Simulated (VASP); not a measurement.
Method: PBEsol GGA, VASP's PBE PAW potentials (set 64) (plane waves; VASP).

The input files of a VASP run:

**POSCAR**
```
Sn
1.0
  0.0000000000   3.0010277380   3.0010277380
  3.0010277380   0.0000000000   3.0010277380
  3.0010277380   3.0010277380   0.0000000000
Sn
2
Direct
  1.0000000000   1.0000000000   1.0000000000
  0.2500000000   0.2500000000   0.2500000000
```

**KPOINTS**
```
Regular mesh
0
Gamma
  8 8 8
0 0 0
```

### INCAR
```
! general
SYSTEM   =  Sn
PREC     =  Accurate
ENCUT    =  500
LREAL    =  .FALSE.
LASPH    =  .TRUE.

! electronic loop
EDIFF    =  1E-6
NELM     =  100
ALGO     =  Normal
LMAXMIX  =  4

! smearing
ISMEAR   =  0
SIGMA    =  0.05

! functional
GGA      =  PS

! ions
IBRION   =  2
NSW      =  40
ISIF     =  3
EDIFFG   =  -0.02
PSTRESS  =  200

! output
LWAVE    =  .FALSE.
LCHARG   =  .FALSE.
```

POTCAR, in this order: Sn_d (PBE.64 set). Program: vasp_std.

Problem. What will the output report for the number of irreducible k-points (NKPTS), largest plane-wave count, number of space-group operations, FFT grid (NGX, NGY, NGZ)?

Solution. 
The number of irreducible k-points (NKPTS) is 29 and the largest plane-wave count comes out as 1387. The number of space-group operations comes out as 48. The FFT grid (NGX, NGY, NGZ) is 32 × 32 × 32.

The compound is Sn in the diamond structure, grey tin, stable below 13 °C at ambient pressure. This run relaxes it under an external pressure of 20 GPa, where denser phases of tin are stable and this structure is hypothetical. Symmetry was kept, so distortions that lower it aren't found.
